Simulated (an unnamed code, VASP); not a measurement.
# Cross-check of Ga (linear Ga chain) between VASP and the unnamed code, part 2 of 2

One calculation is typed for both programs; each brings its own data sets. How far apart do they land? The structure shown is the end of the unnamed-code relaxation below.

VASP 6.6.1 and the unnamed code.

So far: Starting point; the unnamed code: relaxation, RPBE; VASP: single point, RPBE.

In doubt: warnings of the run leave room for a lower electronic state (step 2), so energies may not be the lowest and differences between runs may mislead.

### Step 3. VASP: single point, RPBE (continued)

Level of this step: RPBE, zero-moment start; plane waves and PAW (Ga_d) (VASP).

Numbers of over 12 decimals in the logs are rounded to 6 here.

OUTCAR, selected parts (step 3):

```text
ion  position               nearest neighbor table
   1  0.500  0.500  0.000-

  LATTYP: Found a simple tetragonal cell.
 ALAT       =     7.5000000000
 C/A-ratio  =     0.3455604913

 Subroutine GETGRP returns: Found 16 space group operations
 (whereof 16 operations were pure point group operations)

The static configuration has the point symmetry D_4h.

 Found     19 irreducible k-points:

   k-points           NKPTS =     19   k-points in BZ     NKDIM =     19   number of bands    NBANDS=     13

   dimension x,y,z NGX =    56 NGY =   56 NGZ =   20
   dimension x,y,z NGXF=   112 NGYF=  112 NGZF=   40

   ENCUT  =  500.0 eV  36.75 Ry    6.06 a.u.  13.67 13.67  4.73*2*pi/ulx,y,z

   NELECT =      13.0000    total number of electrons

 k-points in reciprocal lattice and weights: Automatic mesh
   0.00000000  0.00000000  0.00000000       0.028
   0.00000000  0.00000000  0.02777778       0.056
   0.00000000  0.00000000  0.05555556       0.056
   0.00000000  0.00000000  0.08333333       0.056
   0.00000000  0.00000000  0.11111111       0.056
   0.00000000  0.00000000  0.13888889       0.056
   0.00000000  0.00000000  0.16666667       0.056
   0.00000000  0.00000000  0.19444444       0.056
   0.00000000  0.00000000  0.22222222       0.056
[...]
0.00000000  0.00000000  0.47222222       0.056
   0.00000000  0.00000000  0.50000000       0.028

 average (electrostatic) potential at core
       1 -73.2159

 E-fermi :  -2.3340

 spin component 1
 k-point     1 :       0.0000    0.0000    0.0000
  band No.  band energies     occupation
    ...
      4     -17.2835      1.00000
      5     -17.2835      1.00000
      6      -9.5327      1.00000
      7      -2.5401      0.98407
      8      -2.5401      0.98407
      9       0.0663      0.00000
     10       1.5743      0.00000
     11       3.2773      0.00000
     12       3.3248      0.00000
     13       3.3248      0.00000

 k-point     2 :       0.0000    0.0000    0.0278
  band No.  band energies     occupation
    ...
      4     -17.2855      1.00000
      5     -17.2855      1.00000
      6      -9.5164      1.00000
      7      -2.5218      0.97719
      8      -2.5218      0.97719
      9       0.0833      0.00000
     10       1.5915      0.00000
     11       3.2943      0.00000
     12       3.3421      0.00000
     13       3.3421      0.00000

 k-point     3 :       0.0000    0.0000    0.0556
  band No.  band energies     occupation
    ...
      4     -17.2914      1.00000
      5     -17.2914      1.00000
      6      -9.4675      1.00000
      7      -2.4670      0.93469
      8      -2.4670      0.93469
      9       0.1344      0.00000
     10       1.6430      0.00000
     11       3.3453      0.00000
     12       3.3942      0.00000
     13       3.3942      0.00000

 k-point     4 :       0.0000    0.0000    0.0833
  band No.  band energies     occupation
    ...
      4     -17.3011      1.00000
      5     -17.3011      1.00000
      6      -9.3856      1.00000
      7      -2.3759      0.69813
      8      -2.3759      0.69813
      9       0.2196      0.00000
     10       1.7288      0.00000
     11       3.4303      0.00000
     12       3.4809      0.00000
     13       3.4809      0.00000

 k-point     5 :       0.0000    0.0000    0.1111
  band No.  band energies     occupation
    ...
      2     -17.4859      1.00000
      3     -17.4858      1.00000
      4     -17.3142      1.00000
      5     -17.3142      1.00000
      6      -9.2705      1.00000
      7      -2.2488      0.15390
      8      -2.2488      0.15390
      9       0.3387      0.00000
     10       1.8490      0.00000
     11       3.5493      0.00000
    ...

 k-point     6 :       0.0000    0.0000    0.1389
  band No.  band energies     occupation
    ...
      2     -17.4838      1.00000
      3     -17.4837      1.00000
      4     -17.3302      1.00000
      5     -17.3302      1.00000
      6      -9.1217      1.00000
      7      -2.0861      0.00698
      8      -2.0861      0.00698
      9       0.4918      0.00000
     10       2.0035      0.00000
     11       3.7024      0.00000
    ...

  Total        0.1404943      0.1404943      0.0399007      0.0000000      0.0000000      0.0000000
  in kB        1.5440497      1.5440497      0.4385136      0.0000000      0.0000000      0.0000000
  external PRESSURE =       1.1755377 kB  Pullay stress =       0.0000000 kB

  energy-cutoff  :      500.00
  volume of cell :      145.78
      direct lattice vectors                 reciprocal lattice vectors
     7.500000000  0.000000000  0.000000000     0.133333333  0.000000000  0.000000000
     0.000000000  7.500000000  0.000000000     0.000000000  0.133333333  0.000000000
     0.000000000  0.000000000  2.591703685     0.000000000  0.000000000  0.385846579

 POSITION                                       TOTAL-FORCE (eV/Angst)
 -----------------------------------------------------------------------------------
      3.75000      3.75000      0.00000         0.000000      0.000000      0.000000
 -----------------------------------------------------------------------------------
    total drift:                                0.000000      0.000000      0.000000

  FREE ENERGIE OF THE ION-ELECTRON SYSTEM (eV)
  ---------------------------------------------------
  free  energy   TOTEN  =        -1.3976713265 eV

  energy  without entropy=       -1.3805996055  energy(sigma->0) =       -1.38913547

 total charge
# of ion       s       p       d       tot
------------------------------------------
    1        1.106   0.470   9.918  11.494

 magnetization (x)
# of ion       s       p       d       tot
------------------------------------------
    1       -0.000  -0.000   0.000  -0.000

[... 6 further parts left out ...]
```

This run allows spin, but its moments start at zero, where symmetry between the spins tends to hold them. Its electron count is odd, so without a moment it is a metal by construction.

### Step 4. Comparison

Known differences besides the potentials themselves: the cutoff is 420 eV in the unnamed code and 500 eV in VASP; the unnamed code makes its cores anew for this functional, VASP keeps those of its PBE data sets; the unnamed code's pressure holds a Pulay correction, VASP's none. Total energies have different zeros and are not compared.

The two programs side by side:

```tsv
quantity	unnamed code	VASP	difference
pressure (GPa)	0.11	0.12	-0.01
```

### Step 5. The unnamed code: relaxation, r2SCAN

This run makes the geometry at which the two programs are then compared. The cell compared in this pair holds 126.91 Å³, against 145.78 Å³ for the pair before.

The structure compared here is the end of the unnamed-code relaxation.

Contents of input.yaml:

```yaml
crystal:
  lattice:
    - [7.5, 0.0, 0.0]
    - [0.0, 7.5, 0.0]
    - [0.0, 0.0, 2.2692]
  atoms:
    - { symbol: Ga, position: [0.5, 0.5, 0.0], spin: 0.5 }
magnetization:
  spin_polarized: true
kpoints:
  mp_grid: { grid: [1, 1, 36] }
scf:
  occupations: { method: fermi_dirac, width: 0.05 }
hamiltonian:
  xc: r2scan
relax:
  cell: { fix: [a, b, alpha, beta, gamma] }
  max_steps: 60
```

Run with:

```sh
$ dft run input.yaml --threads 4 --pin off --max-ram 8192MiB --backend cpu --events-out ev --progress --plain --runs-dir out
```

What it wrote:

```text
[...]
Crystal: 1 atoms, lattice volume = 127.643 Å³
Basis set: ecut = 500 eV, 3201 PW (Γ), exchange–correlation on 240×240×72 points (64 copies of the dense FFT grid, shifted against one another)
Bands: 11, of which v1, the nominal top of the filled ones, is band 7 counted from 1 (6 counted from 0)
Symmetry: 16 space group operations
[...]
0.174688       0.000000      -0.000000
        0.000000       0.174688       0.000000
       -0.000000      -0.000000       0.004981
  P = ⅓ Tr σ = 0.1181 GPa (1.181 kbar)
--- Relaxed structure (3 steps of the walk, 3 accepted, 1 SCFs on fresh bases) ---
[...]
cell:  # Å, volume = 126.9059 Å³
    - [7.5, 0.0, 0.0]
    - [0.0, 7.5, 0.0]
    - [0.0, 0.0, 2.256104]
  atoms:
    - { symbol: Ga, position: [0.5, 0.5, 0.0] }
[key lines of the parts left out:]
SCF converged after 6 iterations
Magnetization: 0.0000 μB (6.5000 up, 6.5000 down)
Free energy (F): -3788.772843 eV
Fermi energy:    -2.254394 eV
```

It took 16 s on 4 threads of Arm Neoverse V1, shared host.

### Step 6. VASP: single point, r2SCAN

The same cell, functional, mesh and smearing now go to VASP, with its own data sets.

Contents of INCAR:

```
SYSTEM = Ga
PREC = Accurate
ENCUT = 550
EDIFF = 1E-06
NELM = 200
ISMEAR = -1
SIGMA = 0.05
LREAL = .FALSE.
ALGO = Normal
METAGGA = R2SCAN
LASPH = .TRUE.
NBANDS = 13
ISPIN = 2
MAGMOM = 0
LORBIT = 11
LWAVE = .FALSE.
LCHARG = .FALSE.
ISIF = 2
GGA_COMPAT = .FALSE.
LMIXTAU = .TRUE.
KPAR = 2
```

Contents of POSCAR:

```
Ga
1.0
    7.5000000000      0.0000000000      0.0000000000
    0.0000000000      7.5000000000      0.0000000000
    0.0000000000      0.0000000000      2.2561041310
Ga
1
Direct
    0.5000000000      0.5000000000      0.0000000000
```

Contents of KPOINTS:

```
Automatic mesh
0
Gamma
1 1 36
0 0 0
```

PAW data sets: Ga_d (PBE family, release 64).

Run with:

```sh
$ mpirun -np 2 vasp_std
```

What it wrote:

```text
[banner, memory and clock lines left out]
running    2 mpi-ranks, on    1 nodes
[...]
[... a notice as in an earlier step ...]

 LDA part: xc-table for (None), standard interpolation
 POSCAR, INCAR and KPOINTS ok, starting setup
[...]
entering main loop
       N       E                     dE             d eps       ncg     rms          rms(c)
DAV:   1     0.434786616738E+02    0.43479E+02   -0.62184E+03   988   0.889E+02
DAV:   2    -0.811992305586E+01   -0.51599E+02   -0.48629E+02  1155   0.193E+02
DAV:   3    -0.112108766287E+02   -0.30910E+01   -0.30829E+01  1153   0.514E+01
DAV:   4    -0.112825547838E+02   -0.71678E-01   -0.71658E-01  1400   0.805E+00
[...]
DAV:  32    -0.994425700822E+01   -0.26839E-04   -0.14415E-05  1008   0.283E-02    0.125E-03
DAV:  33    -0.994425831728E+01   -0.13091E-05   -0.34930E-06  1008   0.128E-02    0.856E-04
DAV:  34    -0.994425843487E+01   -0.11759E-06   -0.52450E-07   998   0.595E-03
   1 F= -.99442584E+01 E0= -.99411025E+01  d E =-.631197E-02  mag=    -0.0000
```

OUTCAR, selected parts (step 6):

```text
  Total        0.1385637      0.1385637      0.0883859      0.0000000      0.0000000     -0.0000000
  in kB        1.7493563      1.7493563      1.1158659      0.0000000      0.0000000     -0.0000000
  external PRESSURE =       1.5381928 kB  Pullay stress =       0.0000000 kB

 POSITION                                       TOTAL-FORCE (eV/Angst)
 -----------------------------------------------------------------------------------
      3.75000      3.75000      0.00000         0.000000      0.000000      0.000000
 -----------------------------------------------------------------------------------
    total drift:                                0.000000      0.000000     -0.000000

  FREE ENERGIE OF THE ION-ELECTRON SYSTEM (eV)
  ---------------------------------------------------
  free  energy   TOTEN  =        -9.9442584349 eV

  energy  without entropy=       -9.9379464680  energy(sigma->0) =       -9.94110245

[... 2 parts as in an earlier step ...]

[... 2 further parts left out ...]
[key lines of the parts left out:]
E-fermi :  -2.8767
```

### Step 7. Differences

What differs besides the data sets and the points named for the pairs above, as far as they apply: VASP keeps PBE cores, the unnamed code makes them for the functional; the cutoff is 500 eV in the unnamed code and 550 eV in VASP. Total energies have different zeros and are not compared.

Compared:

```tsv
quantity	unnamed code	VASP	difference
pressure (GPa)	0.12	0.15	-0.04
```

### Step 8. Outcome

```
difference in pressure (single point, RPBE)   : -0.0067 GPa
difference in pressure (single point, r2SCAN) : -0.036 GPa
```

The difference in pressure is -0.036 GPa (single point, r2SCAN), within the 1 GPa picked in this series as the mark of a large difference. How closely two codes agree says nothing of how well the functional describes the real material.

[Lines on the potential files, build, host, timing and source positions are cut from VASP's logs without a mark.]

[Logs are printed without paths, hosts, clocks, repeated set-up lines and the standing remarks that a program may print on its own settings, such as how far it seeks lower states.]

[Hosts, paths, dates, database ids (printed as entryN), source tags and the programs' standing remarks are cut or masked in the printed files.]

[VASP runs that did not converge can be left out without a line of their own.]
